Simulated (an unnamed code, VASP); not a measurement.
# Cross-check of HfO2 between VASP and the unnamed code, part 2 of 3

Aim: how closely do two programs agree when they are given the same cell, functional and k mesh? The cell is taken from a series of runs on this material, whose earlier steps may have relaxed, scaled, displaced or heated it; both programs get it as it stands.

VASP 6.6.1 and the unnamed code.

So far: Starting point; the unnamed code: zone-centre phonons, PBE, pair 1.

### 3. VASP: zone-centre phonons, PBE, pair 1

Level of this step: PBE; plane waves and PAW (Hf_pv, O) (VASP).

The same cell, functional and mesh now go to VASP, with its own data sets.

Lines of VASP's logs that name or quote its potential files are left out.

The input, INCAR:

```
SYSTEM = HfO2
PREC = Accurate
ENCUT = 600
EDIFF = 1E-08
NELM = 120
ISMEAR = 0
SIGMA = 0.01
LREAL = .FALSE.
ALGO = Normal
GGA = PE
NBANDS = 17
LASPH = .TRUE.
LORBIT = 11
LWAVE = .FALSE.
LCHARG = .FALSE.
ISIF = 2
IBRION = 8
GGA_COMPAT = .FALSE.
EFERMI = MIDGAP
NELMDL = -8
KPAR = 2
```

The input, POSCAR:

```
HfO2
1.0
    3.3824786096      0.0000000000      0.0000000000
   -1.6912393048      2.8166465420      0.0000000000
    0.0000000000      0.0000000000     28.3080000000
Hf O
1 2
Direct
    0.0000000000      0.0000000000      0.3532570298
    0.3346978170      0.6693956339      0.3864875054
    0.6653021830      0.3306043661      0.3200265542
```

The input, KPOINTS:

```
Automatic mesh
0
Gamma
9 9 1
0 0 0
```

Potentials, in the order of the species: Hf_pv and O (PBE family, release 64).

The run is started by

```bash
$ mpirun -np 2 vasp_std
```

Numbers of over 12 decimals in the logs are rounded to 6 here.

The program printed:

```text
[banner, memory and clock lines left out]
running    2 mpi-ranks, on    1 nodes
 distrk:  each k-point on    1 cores,    2 groups
 distr:  one band on    1 cores,    1 groups

 POSCAR found type information on POSCAR HfO
 POSCAR found :  2 types and       3 ions
 LDA part: xc-table for (Slater+PW92), standard interpolation
 POSCAR, INCAR and KPOINTS ok, starting setup
 FFT: planning ... GRIDC
 FFT: planning ... GRID_SOFT
 FFT: planning ... GRID
 WAVECAR not read
 entering main loop
       N       E                     dE             d eps       ncg     rms          rms(c)
DAV:   1     0.151417330149E+03    0.15142E+03   -0.10546E+04  1050   0.105E+03
DAV:   2    -0.114761414810E+02   -0.16289E+03   -0.15575E+03  1161   0.215E+02
DAV:   3    -0.351624687386E+02   -0.23686E+02   -0.23624E+02  1015   0.864E+01
DAV:   4    -0.355731595160E+02   -0.41069E+00   -0.40979E+00  1225   0.130E+01
DAV:   5    -0.355781882982E+02   -0.50288E-02   -0.50249E-02  1147   0.135E+00
DAV:   6    -0.355783216667E+02   -0.13337E-03   -0.13330E-03  1249   0.212E-01
DAV:   7    -0.355783262177E+02   -0.45510E-05   -0.45509E-05  1180   0.363E-02
DAV:   8    -0.355783263923E+02   -0.17464E-06   -0.17459E-06  1251   0.718E-03    0.508E+01
DAV:   9    -0.299924095723E+02    0.55859E+01   -0.31737E+01   952   0.350E+01    0.445E+01
DAV:  10    -0.298059202004E+02    0.18649E+00   -0.18714E+00  1040   0.105E+01    0.238E+01
DAV:  11    -0.297627935303E+02    0.43127E-01   -0.31030E-01  1259   0.397E+00    0.420E+00
DAV:  12    -0.297522337255E+02    0.10560E-01   -0.33445E-02  1176   0.155E+00    0.231E+00
DAV:  13    -0.297511520872E+02    0.10816E-02   -0.37816E-03  1331   0.419E-01    0.243E-01
DAV:  14    -0.297511599612E+02   -0.78740E-05   -0.27794E-04  1074   0.118E-01    0.209E-01
[...]
DAV:  22    -0.297520955902E+02   -0.15394E-04   -0.40418E-07  1258   0.226E-03    0.172E-03
DAV:  23    -0.297521087005E+02   -0.13110E-04   -0.51335E-07  1110   0.212E-03    0.410E-04
DAV:  24    -0.297521104835E+02   -0.17830E-05   -0.18024E-08  1097   0.549E-04    0.240E-04
DAV:  25    -0.297521121207E+02   -0.16372E-05   -0.66803E-09   881   0.339E-04    0.132E-04
DAV:  26    -0.297521125076E+02   -0.38689E-06   -0.14620E-09   913   0.174E-04    0.845E-05
DAV:  27    -0.297521126562E+02   -0.14862E-06   -0.64966E-10   807   0.107E-04    0.292E-05
DAV:  28    -0.297521126823E+02   -0.26058E-07    0.45937E-11   816   0.520E-05    0.181E-05
DAV:  29    -0.297521126908E+02   -0.84906E-08    0.18013E-10   849   0.314E-05
   1 F= -.29752113E+02 E0= -.29752113E+02  d E =0.000000E+00
 Linear response reoptimize wavefunctions to high precision
DAV:   1    -0.297521126950E+02   -0.42069E-08    0.20419E-10   871   0.198E-05
DAV:   2    -0.297521126950E+02   -0.21828E-10    0.20520E-10   882   0.396E-06
 Linear response DOF=           6
 Linear response progress:
  Degree of freedom:   1/  6
       N       E                     dE             d eps       ncg     rms          rms(c)
RMM:   1    -0.225576609911E+00   -0.22558E+00    0.24965E+00  1028   0.100E+01
RMM:   2    -0.220995346835E+00    0.45813E-02   -0.30193E-02  1336   0.118E+00    0.838E-01
RMM:   3    -0.220136339830E+00    0.85901E-03   -0.10281E-03  1523   0.180E-01    0.470E-01
RMM:   4    -0.219355440968E+00    0.78090E-03   -0.20313E-04  1720   0.924E-02    0.187E-01
RMM:   5    -0.218978154180E+00    0.37729E-03   -0.23735E-05  1730   0.378E-02    0.158E-02
RMM:   6    -0.218999564263E+00   -0.21410E-04   -0.47936E-06  1775   0.125E-02    0.198E-02
RMM:   7    -0.219000773568E+00   -0.12093E-05   -0.51939E-07  1882   0.402E-03    0.144E-02
RMM:   8    -0.218988483952E+00    0.12290E-04   -0.12592E-06  1724   0.234E-03    0.590E-04
RMM:   9    -0.218987238577E+00    0.12454E-05   -0.51003E-06  1911   0.664E-04    0.150E-04
RMM:  10    -0.218987350432E+00   -0.11185E-06   -0.27473E-06  1821   0.256E-04    0.694E-05
RMM:  11    -0.218987490967E+00   -0.14054E-06   -0.25989E-06  1954   0.129E-04    0.112E-04
RMM:  12    -0.218987526799E+00   -0.35832E-07   -0.17351E-06  1909   0.802E-05    0.260E-05
RMM:  13    -0.218987543812E+00   -0.17012E-07   -0.94273E-07  1838   0.653E-05    0.183E-05
RMM:  14    -0.218987545391E+00   -0.15793E-08   -0.47725E-07  1765   0.591E-05    0.164E-05
RMM:  15    -0.218987546298E+00   -0.90685E-09   -0.27838E-07  1613   0.552E-05    0.165E-05
[...]
RMM:   5    -0.216204551676E+00    0.39054E-03   -0.25835E-05  1749   0.397E-02    0.159E-02
RMM:   6    -0.216229182808E+00   -0.24631E-04   -0.50399E-06  1776   0.134E-02    0.199E-02
RMM:   7    -0.216231062900E+00   -0.18801E-05   -0.73207E-07  1905   0.438E-03    0.143E-02
RMM:   8    -0.216224573779E+00    0.64891E-05   -0.32629E-07  1764   0.161E-03    0.689E-03
RMM:   9    -0.216218252672E+00    0.63211E-05   -0.19335E-06  1803   0.134E-03    0.255E-04
RMM:  10    -0.216218511037E+00   -0.25836E-06   -0.31386E-06  1751   0.412E-04    0.181E-04
RMM:  11    -0.216218673732E+00   -0.16269E-06   -0.21610E-06  1741   0.268E-04    0.853E-05
RMM:  12    -0.216218816233E+00   -0.14250E-06   -0.16701E-06  1777   0.181E-04    0.425E-05
RMM:  13    -0.216218820924E+00   -0.46915E-08   -0.94508E-07  1673   0.178E-04    0.951E-05
RMM:  14    -0.216218794318E+00    0.26606E-07   -0.67847E-07  1779   0.127E-04    0.371E-05
[...]
RMM:  12    -0.300520302516E+00   -0.15344E-05   -0.47539E-06  1688   0.231E-03    0.987E-04
RMM:  13    -0.300520152299E+00    0.15022E-06   -0.40324E-06  1670   0.194E-03    0.253E-04
RMM:  14    -0.300519970950E+00    0.18135E-06   -0.25594E-06  1725   0.702E-04    0.172E-04
[...]
RMM:  22    -0.300520794459E+00   -0.87604E-08    0.28699E-07  1713   0.703E-05    0.916E-07
RMM:  23    -0.300520794613E+00   -0.15446E-09    0.37359E-07  1710   0.685E-05    0.689E-07
RMM:  24    -0.300520794285E+00    0.32810E-09    0.35369E-07  1720   0.675E-05    0.787E-07
RMM:  25    -0.300520795116E+00   -0.83069E-09    0.37700E-07  1705   0.669E-05    0.426E-07
RMM:  26    -0.300520795205E+00   -0.88978E-10    0.35528E-07  1731   0.668E-05    0.457E-07
RMM:  27    -0.300520794111E+00    0.10938E-08    0.39066E-07  1701   0.664E-05    0.131E-07
RMM:  28    -0.300520793939E+00    0.17238E-09    0.35361E-07  1675   0.664E-05    0.185E-07
RMM:  29    -0.300520793340E+00    0.59864E-09    0.35977E-07  1668   0.663E-05    0.999E-08
 first order change of Fermi-energy  -0.39706E-04
 force on displaced ion       1 direction 3 :   0.000  -1.933 -24.543
 Linear response progress:
  Degree of freedom:   4/  6
       N       E                     dE             d eps       ncg     rms          rms(c)
RMM:   1    -0.368061079968E+00   -0.36806E+00    0.29806E-01  3174   0.387E+00
RMM:   2    -0.360739058765E+00    0.73220E-02   -0.11951E-02  2325   0.693E-01    0.765E-01
RMM:   3    -0.362070698030E+00   -0.13316E-02   -0.10654E-03  2287   0.200E-01    0.461E-01
RMM:   4    -0.364348919213E+00   -0.22782E-02   -0.83715E-04  2223   0.195E-01    0.377E-02
RMM:   5    -0.364070113347E+00    0.27881E-03   -0.55102E-05  2419   0.400E-02    0.326E-02
RMM:   6    -0.363991844571E+00    0.78269E-04   -0.35406E-06  2590   0.115E-02    0.280E-02
RMM:   7    -0.363972031342E+00    0.19813E-04   -0.36271E-07  2334   0.453E-03    0.969E-03
RMM:   8    -0.363956469826E+00    0.15562E-04   -0.14671E-07  2436   0.273E-03    0.114E-03
RMM:   9    -0.363963113788E+00   -0.66440E-05   -0.12331E-08  2689   0.929E-04    0.513E-04
RMM:  10    -0.363963490062E+00   -0.37627E-06    0.52503E-08  2623   0.286E-04    0.290E-04
RMM:  11    -0.363963165878E+00    0.32418E-06   -0.13665E-08  2752   0.108E-04    0.118E-04
RMM:  12    -0.363963348147E+00   -0.18227E-06   -0.71975E-08  2720   0.728E-05    0.348E-05
RMM:  13    -0.363963326957E+00    0.21190E-07    0.15389E-08  2653   0.574E-05    0.254E-05
RMM:  14    -0.363963332806E+00   -0.58487E-08   -0.50049E-09  2653   0.552E-05    0.918E-06
 first order change of Fermi-energy   0.11672E-04
 force on displaced ion       2 direction 1 :  -7.342   0.016  -0.004
 Linear response progress:
  Degree of freedom:   5/  6
       N       E                     dE             d eps       ncg     rms          rms(c)
RMM:   1    -0.367477623524E+00   -0.36748E+00    0.30115E-01  1951   0.388E+00
RMM:   2    -0.360621903770E+00    0.68557E-02   -0.12016E-02  1417   0.691E-01    0.845E-01
RMM:   3    -0.361985958586E+00   -0.13641E-02   -0.10477E-03  1390   0.195E-01    0.501E-01
RMM:   4    -0.364257354947E+00   -0.22714E-02   -0.76816E-04  1358   0.188E-01    0.389E-02
RMM:   5    -0.364044620478E+00    0.21273E-03   -0.50384E-05  1477   0.376E-02    0.322E-02
RMM:   6    -0.363954431799E+00    0.90189E-04   -0.38254E-06  1547   0.123E-02    0.259E-02
RMM:   7    -0.363942250964E+00    0.12181E-04   -0.29788E-07  1465   0.401E-03    0.126E-02
RMM:   8    -0.363924539667E+00    0.17711E-04   -0.20006E-07  1546   0.285E-03    0.103E-03
RMM:   9    -0.363926720726E+00   -0.21811E-05   -0.11804E-08  1622   0.622E-04    0.798E-04
RMM:  10    -0.363929896852E+00   -0.31761E-05   -0.80312E-09  1554   0.366E-04    0.266E-04
RMM:  11    -0.363929139610E+00    0.75724E-06   -0.50323E-09  1587   0.228E-04    0.217E-04
RMM:  12    -0.363929178561E+00   -0.38952E-07   -0.13841E-09  1639   0.103E-04    0.209E-05
RMM:  13    -0.363929227126E+00   -0.48565E-07    0.30214E-08  1637   0.101E-04    0.288E-05
RMM:  14    -0.363929255225E+00   -0.28099E-07    0.21728E-10  1671   0.103E-04    0.334E-05
RMM:  15    -0.363929246826E+00    0.83988E-08    0.31798E-08  1682   0.821E-05    0.204E-05
 first order change of Fermi-energy   0.15510E+00
 force on displaced ion       2 direction 2 :  -0.000  -8.867  -0.750
 Linear response progress:
  Degree of freedom:   6/  6
       N       E                     dE             d eps       ncg     rms          rms(c)
RMM:   1    -0.397790392694E+00   -0.39779E+00    0.27796E-01  1947   0.373E+00
RMM:   2    -0.392320569917E+00    0.54698E-02   -0.85045E-03  1395   0.587E-01    0.618E-01
RMM:   3    -0.393005874483E+00   -0.68530E-03   -0.14391E-03  1490   0.210E-01    0.397E-01
RMM:   4    -0.394584097702E+00   -0.15782E-02   -0.12683E-03  1404   0.211E-01    0.513E-02
RMM:   5    -0.394138417821E+00    0.44568E-03   -0.11347E-04  1472   0.552E-02    0.259E-02
RMM:   6    -0.393798325718E+00    0.34009E-03   -0.13193E-05  1442   0.252E-02    0.140E-02
RMM:   7    -0.393770955113E+00    0.27371E-04   -0.27311E-06  1542   0.761E-03    0.689E-03
RMM:   8    -0.393734533363E+00    0.36422E-04   -0.33891E-06  1492   0.682E-03    0.273E-03
RMM:   9    -0.393714333684E+00    0.20200E-04   -0.48307E-07  1516   0.244E-03    0.197E-03
RMM:  10    -0.393702841782E+00    0.11492E-04   -0.19417E-06  1541   0.416E-03    0.817E-04
RMM:  11    -0.393681549333E+00    0.21292E-04   -0.71042E-07  1629   0.243E-03    0.502E-04
RMM:  12    -0.393675439207E+00    0.61101E-05   -0.44975E-07  1687   0.166E-03    0.177E-04
RMM:  13    -0.393673982588E+00    0.14566E-05   -0.54594E-08  1621   0.524E-04    0.118E-04
RMM:  14    -0.393673229106E+00    0.75348E-06   -0.26700E-07  1705   0.798E-04    0.985E-05
RMM:  15    -0.393672518556E+00    0.71055E-06   -0.23831E-07  1678   0.233E-04    0.770E-05
RMM:  16    -0.393672047593E+00    0.47096E-06   -0.12794E-07  1688   0.288E-04    0.392E-05
RMM:  17    -0.393671808581E+00    0.23901E-06   -0.11773E-08  1663   0.126E-04    0.206E-05
RMM:  18    -0.393671771022E+00    0.37559E-07   -0.56805E-08  1661   0.147E-04    0.107E-05
RMM:  19    -0.393671691145E+00    0.79876E-07   -0.44389E-08  1655   0.106E-04    0.549E-06
RMM:  20    -0.393671685993E+00    0.51520E-08   -0.56959E-08  1621   0.951E-05    0.550E-06
 first order change of Fermi-energy  -0.14092E+01
 force on displaced ion       2 direction 3 :   0.000  -0.726 -13.999
 Linear response finished
```

Hardware: 2 MPI ranks of Intel Xeon 6975P-C (Granite Rapids), shared host.

OUTCAR, selected parts (step 3):

```text
ion  position               nearest neighbor table
   1  0.000  0.000  0.353-   2 2.11   3 2.11   3 2.15   2 2.15   2 2.15   3 2.15
   2  0.335  0.669  0.386-   1 2.11   1 2.15   1 2.15
   3  0.665  0.331  0.320-   1 2.11   1 2.15   1 2.15

  LATTYP: Found a base centered orthorhombic cell.
 ALAT       =     3.3824786096
 B/A-ratio  =     1.6654334688
 C/A-ratio  =     8.3690107957

 Subroutine GETGRP returns: Found  4 space group operations
 (whereof  2 operations were pure point group operations)

The static configuration has the point symmetry C_1h.
 The point group associated with its full space group is C_2h.

 Found     25 irreducible k-points:

   k-points           NKPTS =     25   k-points in BZ     NKDIM =     25   number of bands    NBANDS=     17

   dimension x,y,z NGX =    28 NGY =   28 NGZ =  240
   dimension x,y,z NGXF=    56 NGYF=   56 NGZF=  480

   ENCUT  =  600.0 eV  44.10 Ry    6.64 a.u.   6.76  6.56 56.54*2*pi/ulx,y,z

   NELECT =      22.0000    total number of electrons

 k-points in reciprocal lattice and weights: Automatic mesh
   0.00000000  0.00000000  0.00000000       0.012
   0.11111111  0.00000000  0.00000000       0.049
   0.22222222  0.00000000  0.00000000       0.049
   0.33333333  0.00000000  0.00000000       0.049
   0.44444444  0.00000000  0.00000000       0.049
   0.00000000  0.11111111  0.00000000       0.025
   0.11111111  0.11111111  0.00000000       0.049
   0.22222222  0.11111111  0.00000000       0.049
   0.33333333  0.11111111  0.00000000       0.049
[...]
0.00000000  0.44444444  0.00000000       0.025
   0.11111111  0.44444444  0.00000000       0.025

 average (electrostatic) potential at core
       1 -47.2723       2 -79.4042       3 -79.4042

  Total       -4.3190750     -1.6261523     -0.4413384      0.0000000     -0.0300869      0.0000000
  in kB      -25.6581141     -9.6604021     -2.6218369      0.0000000     -0.1787355      0.0000000
  external PRESSURE =     -12.6467844 kB  Pullay stress =       0.0000000 kB

  energy-cutoff  :      600.00
  volume of cell :      269.70
      direct lattice vectors                 reciprocal lattice vectors
     3.382478610  0.000000000  0.000000000     0.295641190  0.177516061  0.000000000
    -1.691239305  2.816646542  0.000000000     0.000000000  0.355032122  0.000000000
     0.000000000  0.000000000 28.308000000     0.000000000  0.000000000  0.035325703

 POSITION                                       TOTAL-FORCE (eV/Angst)
 -----------------------------------------------------------------------------------
      0.00000      0.00000     10.00000         0.000000      0.000000      0.000000
      0.00000      1.88545     10.94069         0.000000     -0.016150     -0.189628
      1.69124      0.93120      9.05931        -0.000000      0.016150      0.189628
 -----------------------------------------------------------------------------------
    total drift:                               -0.000000     -0.000002     -0.000029

 Eigenvectors and eigenvalues of the dynamical matrix
 ----------------------------------------------------

   1 f  =   15.615872 THz    98.117415 2PiTHz  520.889407 cm-1    64.582026 meV
             X         Y         Z           dx          dy          dz
      0.000000  0.000000 10.000000    -0.000000    0.000000    0.000000
      0.000000  1.885451 10.940688    -0.000000   -0.281613   -0.648609
      1.691239  0.931196  9.059312     0.000000    0.281613    0.648609

   2 f  =   14.931221 THz    93.815630 2PiTHz  498.051931 cm-1    61.750542 meV
             X         Y         Z           dx          dy          dz
      0.000000  0.000000 10.000000    -0.000000   -0.000000   -0.000000
      0.000000  1.885451 10.940688    -0.000000   -0.648609    0.281613
      1.691239  0.931196  9.059312     0.000000    0.648609   -0.281613

   3 f  =   14.917840 THz    93.731552 2PiTHz  497.605573 cm-1    61.695200 meV
             X         Y         Z           dx          dy          dz
      0.000000  0.000000 10.000000    -0.000000    0.039874    0.388128
      0.000000  1.885451 10.940688     0.000000   -0.067017   -0.647605
      1.691239  0.931196  9.059312    -0.000000   -0.067017   -0.647605

   4 f  =   14.096643 THz    88.571817 2PiTHz  470.213380 cm-1    58.299003 meV
             X         Y         Z           dx          dy          dz
      0.000000  0.000000 10.000000    -0.000000    0.000000   -0.000000
      0.000000  1.885451 10.940688     0.707107   -0.000000    0.000000
      1.691239  0.931196  9.059312    -0.707107    0.000000   -0.000000

   5 f  =    7.132626 THz    44.815609 2PiTHz  237.918783 cm-1    29.498156 meV
             X         Y         Z           dx          dy          dz
      0.000000  0.000000 10.000000    -0.000000    0.388857   -0.040062
      0.000000  1.885451 10.940688     0.000000   -0.647386    0.066960
      1.691239  0.931196  9.059312     0.000000   -0.647386    0.066960

   6 f  =    5.493254 THz    34.515131 2PiTHz  183.235220 cm-1    22.718262 meV
             X         Y         Z           dx          dy          dz
      0.000000  0.000000 10.000000    -0.389576    0.000000   -0.000000
      0.000000  1.885451 10.940688     0.651241    0.000000    0.000000
      1.691239  0.931196  9.059312     0.651241    0.000000   -0.000000

   7 f/i=    0.001962 THz     0.012329 2PiTHz    0.065451 cm-1     0.008115 meV
             X         Y         Z           dx          dy          dz
      0.000000  0.000000 10.000000     0.920994    0.000000    0.000000
      0.000000  1.885451 10.940688     0.275472    0.000000    0.000000
      1.691239  0.931196  9.059312     0.275472    0.000000    0.000000

   8 f/i=    0.004256 THz     0.026743 2PiTHz    0.141975 cm-1     0.017603 meV
             X         Y         Z           dx          dy          dz
      0.000000  0.000000 10.000000    -0.000000    0.231722    0.891107
      0.000000  1.885451 10.940688    -0.000000    0.069633    0.266960
      1.691239  0.931196  9.059312    -0.000000    0.069633    0.266960

   9 f/i=    0.008855 THz     0.055640 2PiTHz    0.295383 cm-1     0.036623 meV
             X         Y         Z           dx          dy          dz
      0.000000  0.000000 10.000000     0.000000   -0.890789    0.231690
      0.000000  1.885451 10.940688     0.000000   -0.267490    0.069687
      1.691239  0.931196  9.059312     0.000000   -0.267490    0.069687

 ELASTIC MODULI CONTR FROM IONIC RELAXATION (kBar)
 Direction    XX          YY          ZZ          XY          YZ          ZX
 --------------------------------------------------------------------------------
 XX         -94.2310    -96.5457   -125.6980     -0.0000     11.2889      0.0000
 YY         -96.5457   -127.8531   -138.2072     -0.0000    -52.1672      0.0000
 ZZ        -125.6980   -138.2072   -170.7405     -0.0000     -5.6931      0.0000
 XY          -0.0000     -0.0000     -0.0000     -0.2403     -0.0000      5.9198
 YZ          11.2889    -52.1672     -5.6931     -0.0000   -141.7300      0.0000
 ZX           0.0000      0.0000      0.0000      5.9198      0.0000   -145.8638
 --------------------------------------------------------------------------------
```

### 4. Comparison

Known differences besides the potentials themselves: fixed occupations in the unnamed code, narrow Gaussian smearing in VASP; the unnamed code cuts the interaction across the vacuum, VASP repeats the sheet without a dipole correction; the data sets hold 38 valence electrons in the unnamed code (on its PAW soft_1 files) and 22 in VASP; the cutoff is 420 eV in the unnamed code and 600 eV in VASP. Total energies have different zeros and are not compared.

Compared:

```
             quantity  unnamed  VASP  difference
optical mode 1 (cm⁻¹)   190.6  183.2     +4.01 %
optical mode 2 (cm⁻¹)   243.2  237.9     +2.20 %
optical mode 3 (cm⁻¹)   475.6  470.2     +1.14 %
optical mode 4 (cm⁻¹)   502.8  497.6     +1.04 %
optical mode 5 (cm⁻¹)   503.4  498.1     +1.07 %
optical mode 6 (cm⁻¹)   523.5  520.9     +0.51 %
```

Modes are paired by rising frequency, not by their patterns, so a pair may set unlike modes beside each other; they are those without the splitting of longitudinal modes. Where the cell holds vacuum, a pressure given here is an average over it and none of the material.

[end of part 2 of 3]

[Lines on the potential files, build, host, timing and source positions are cut from VASP's logs without a mark.]

[Logs are printed without paths, hosts, clocks, repeated set-up lines and the standing remarks that a program may print on its own settings, such as how far it seeks lower states.]

[Hosts, paths, dates, database ids (printed as entryN), source tags and the programs' standing remarks are cut or masked in the printed files.]

[VASP runs that did not converge can be left out without a line of their own.]
